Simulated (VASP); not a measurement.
Method: PBE GGA, VASP's PBE PAW potentials (set 64) (plane waves; VASP).

VASP ran on this input.

File POSCAR:
```
TiAl
1.0
  2.8293100000   0.0000000000   0.0000000000
  0.0000000000   2.7842810000   0.0000000000
  0.0000000000   0.0000000000   3.9676390000
Ti Al
1 1
Direct
  0.0000000000   0.0000000000   0.0000000000
  0.5242410000   0.5000000000   0.5000000000
```

INCAR:
```
! general
SYSTEM =TiAl
PREC   =Accurate
ENCUT  =400
LREAL  =.False.
LASPH  =.True.
NELECT =15.02

! electronic loop
EDIFF  =1E-6
NELM   =100   ! most electronic steps
ALGO   =Normal
LMAXMIX=4

! smearing
ISMEAR =0   ! Gaussian
SIGMA  =0.05

! functional
GGA    =PE   ! PBE

! ions
ISIF   =2

! output
LWAVE  =.False.
LCHARG =.False.
```

File KPOINTS:
```
Automatic mesh
0
Gamma
12 12 8
0 0 0
```

POTCAR, in this order: Ti_sv Al (PBE.64 set). Program: vasp_std.

Problem. What will the output report for the number of irreducible k-points (NKPTS), number of bands (NBANDS), largest plane-wave count, number of space-group operations, FFT grid (NGX, NGY, NGZ)?

Solution. 
```
Item                                           Value
--------------------------------------  ------------
number of irreducible k-points (NKPTS)           245
number of bands (NBANDS)                          11
largest plane-wave count                         589
number of space-group operations                   4
FFT grid (NGX, NGY, NGZ)                18 × 18 × 28
```

The compound is TiAl in the L1_0 structure, strained to an orthorhombic cell. The cell was not relaxed at this level, atoms are displaced from their ideal sites. The run is one of a series of settings (ISMEAR = 0, NELECT = 15.02, SIGMA = 0.05 against the base run), some of them coarse on purpose. The neutral cell has 15 electrons, so NELECT = 15.02 gives it a slight negative charge. The electron count is not an even whole number and the run is not spin-polarised, which forces a metal.
